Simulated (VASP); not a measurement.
All values below come from vdW-DF2, VASP's PBE PAW potentials (set 64) (plane waves; VASP 6.6.1).

VASP input:

### POSCAR
```
Ni3Fe
1
    3.6292555946     0.0000000000     0.0000000000
    0.0000000000     3.6292555946     0.0000000000
    0.0000000000     0.0000000000     3.6292555946
Fe Ni
1 3
Direct
  0.0000000000   0.0000000000   0.0000000000
  0.0000000000   0.5000000000   0.5000000000
  0.5000000000   0.0000000000   0.5000000000
  0.5000000000   0.5000000000   0.0000000000
```

### INCAR
```
SYSTEM = Ni3Fe
PREC = Accurate; ENCUT = 520; LREAL = .False.
LASPH = .True.; ICHARG = 11
EDIFF = 1E-7; NELM = 100; ALGO = Normal
LMAXMIX = 4
ISMEAR = 0; SIGMA = 0.05
GGA = ML; LUSE_VDW = .True.; AGGAC = 0.0
ZAB_VDW = -1.8867
MAGMOM = 2.9 0.6 0.6 0.6
ISPIN = 2
LWAVE = .False.; LCHARG = .False.; LORBIT = 11
```

**KPOINTS**
```
k-points along high-symmetry lines
15
Line-mode
Reciprocal
  0.000000   0.000000   0.000000 ! GAMMA
  0.000000   0.500000   0.000000 ! X

  0.000000   0.500000   0.000000 ! X
  0.500000   0.500000   0.000000 ! M

  0.500000   0.500000   0.000000 ! M
  0.000000   0.000000   0.000000 ! GAMMA

  0.000000   0.000000   0.000000 ! GAMMA
  0.500000   0.500000   0.500000 ! R

  0.500000   0.500000   0.500000 ! R
  0.000000   0.500000   0.000000 ! X

  0.500000   0.500000   0.500000 ! R
  0.500000   0.500000   0.000000 ! M
```

POTCAR, in this order: Fe Ni (PBE.64 set). Program: vasp_std. Read from the step before: CHGCAR.

What VASP printed:

OSZICAR:
```
       N       E                     dE             d eps       ncg     rms          rms(c)
DAV:   1     0.250681209660E+03    0.25068E+03   -0.17821E+04  9168   0.213E+03
DAV:   2     0.347689057117E+01   -0.24720E+03   -0.23890E+03  9088   0.363E+02
DAV:   3    -0.975008588271E+01   -0.13227E+02   -0.12448E+02  9393   0.114E+02
DAV:   4    -0.995827432967E+01   -0.20819E+00   -0.20744E+00  9992   0.141E+01
DAV:   5    -0.996426180602E+01   -0.59875E-02   -0.59867E-02 12603   0.187E+00
DAV:   6    -0.996440159258E+01   -0.13979E-03   -0.13978E-03 10614   0.268E-01
DAV:   7    -0.996440542065E+01   -0.38281E-05   -0.38269E-05 12794   0.372E-02
DAV:   8    -0.996440547002E+01   -0.49371E-07   -0.49556E-07  8172   0.449E-03
   1 F= -.99644055E+01 E0= -.99608918E+01  d E =-.702726E-02  mag=     4.5995
```

### OUTCAR
```



 magnetization (x)

# of ion       s       p       d       tot
------------------------------------------
    1        0.011  -0.007   2.803   2.808
    2       -0.017  -0.047   0.689   0.624
    3       -0.017  -0.047   0.689   0.624
    4       -0.017  -0.047   0.689   0.624
--------------------------------------------------
tot         -0.040  -0.149   4.870   4.681
```
(Selected blocks of OUTCAR.)

### OUTCAR
```
 val. band max:        7.8197564581   @ k =   0.4643   0.5000   0.0000

 cond. band min:       7.8215961622   @ k =   0.1429   0.5000   0.1429



 spin component 1

 k-point     1 :       0.0000    0.0000    0.0000
  band No.  band energies     occupation
      1      -0.6493      1.00000
      2       3.0136      1.00000
      3       3.0136      1.00000
      4       3.6232      1.00000
      5       3.6621      1.00000
      6       3.6621      1.00000
      7       3.6621      1.00000
      8       5.3132      1.00000
      9       5.3132      1.00000
     10       5.3132      1.00000
     11       6.2094      1.00000
     12       6.2094      1.00000
     13       6.9528      1.00000
     14       6.9528      1.00000
     15       7.0121      1.00000
     16       7.0762      1.00000
     17       7.0762      1.00000
     18       7.0762      1.00000
     19       7.1810      1.00000
     20       7.1810      1.00000
     21       7.1810      1.00000
     22      10.2006      0.00000
     23      10.2006      0.00000
     24      10.2006      0.00000
     25      16.0932      0.00000

 k-point     2 :       0.0000    0.0357    0.0000
  band No.  band energies     occupation
      1      -0.6336      1.00000
      2       3.0186      1.00000
      3       3.0208      1.00000
      4       3.6288      1.00000
      5       3.6665      1.00000
      6       3.6672      1.00000
      7       3.6672      1.00000
      8       5.3080      1.00000
      9       5.3172      1.00000
     10       5.3172      1.00000
     11       6.2039      1.00000
     12       6.2111      1.00000
     13       6.9463      1.00000
     14       6.9499      1.00000
     15       7.0073      1.00000
     16       7.0534      1.00000
     17       7.0534      1.00000
     18       7.0762      1.00000
     19       7.1628      1.00000
     20       7.1628      1.00000
     21       7.1811      1.00000
     22      10.1022      0.00000
...
```

The density is held fixed in this step, so its total energy and stress have no physical meaning. The occupations and moments come from k-points on the band path alone, not from a mesh over the whole zone, so they aren't the crystal's converged values. The crystal is a metal: the printed band maximum and minimum don't mark a gap.

The compound is Ni3Fe in the L1_2 structure. It was relaxed first, which changed the volume by +7 %.
